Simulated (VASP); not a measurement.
OSZICAR of a VASP run on CsPbI3 (cubic perovskite):

File OSZICAR:
```
       N       E                     dE             d eps       ncg     rms          rms(c)
DAV:   1     0.367650886753E+03    0.36765E+03   -0.17969E+04   520   0.145E+03
DAV:   2     0.284713082567E+02   -0.33918E+03   -0.33233E+03   626   0.308E+02
DAV:   3    -0.134370086685E+02   -0.41908E+02   -0.41712E+02   632   0.120E+02
DAV:   4    -0.152297817905E+02   -0.17928E+01   -0.17903E+01   702   0.310E+01
DAV:   5    -0.152917921804E+02   -0.62010E-01   -0.61995E-01   714   0.451E+00    0.378E+00
DAV:   6    -0.150233965919E+02    0.26840E+00   -0.48520E-01   750   0.493E+00    0.249E+00
DAV:   7    -0.149913703036E+02    0.32026E-01   -0.31689E-01   712   0.291E+00    0.940E-01
DAV:   8    -0.149946310735E+02   -0.32608E-02   -0.41449E-02   604   0.174E+00    0.248E-01
DAV:   9    -0.149948973131E+02   -0.26624E-03   -0.61995E-03   682   0.713E-01    0.787E-02
DAV:  10    -0.149947953680E+02    0.10195E-03   -0.82578E-04   624   0.243E-01    0.382E-02
DAV:  11    -0.149948478747E+02   -0.52507E-04   -0.32102E-04   732   0.125E-01    0.411E-02
DAV:  12    -0.149948475428E+02    0.33192E-06   -0.21611E-05   650   0.263E-02    0.266E-02
DAV:  13    -0.149948463590E+02    0.11838E-05   -0.26009E-06   698   0.132E-02    0.113E-02
DAV:  14    -0.149948457582E+02    0.60081E-06   -0.23868E-06   694   0.127E-02    0.233E-03
DAV:  15    -0.149948458552E+02   -0.97015E-07   -0.67451E-07   618   0.534E-03
   1 F= -.14994846E+02 E0= -.14994846E+02  d E =0.000000E+00
```

**Question.** Which electronic solver shows in the log?

**Answer.** It is blocked Davidson (ALGO = Normal, or the opening steps of other solvers). The INCAR had ALGO = Normal.

**Question.** Can the final energy be trusted as converged?

**Answer.** The calculation finished and met its thresholds. It stopped with EDIFF = 1E-7, NELM = 100 (PBEsol GGA, plane waves, VASP's PBE PAW potentials (set 64)).

The compound is CsPbI3 in the cubic perovskite structure, the ideal cubic form; the compound distorts at low or room temperature. It was relaxed first.
